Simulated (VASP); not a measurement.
A 71-atom supercell of AlN (wurtzite) holds Ge on the Al site with a neighbouring N vacancy in charge state +0. It is relaxed twice, with the total moment held at 0 and at 2 μB. The numbers are results of PBE GGA, VASP's PBE PAW potentials (set 64) (plane waves; VASP 6.6.1), not measurements. Run with PREC = Normal, LREAL = Auto, ISYM = 0, EDIFF = 1E-5, 400 eV cut-off, 1×1×1 Γ-centred mesh, Gaussian smearing of 0.050 eV, potentials Al N Ge.

The supercell is sampled at Γ alone, which is coarse: total energies, pressure and levels can be off, energies of defects by several tenths of an eV.

### Question
Which spin state lies lower, and by how much?

### Answer
The state with 0 μB lies lower, by 0.61 eV.

The cell is a supercell with a defect, built from AlN (wurtzite).
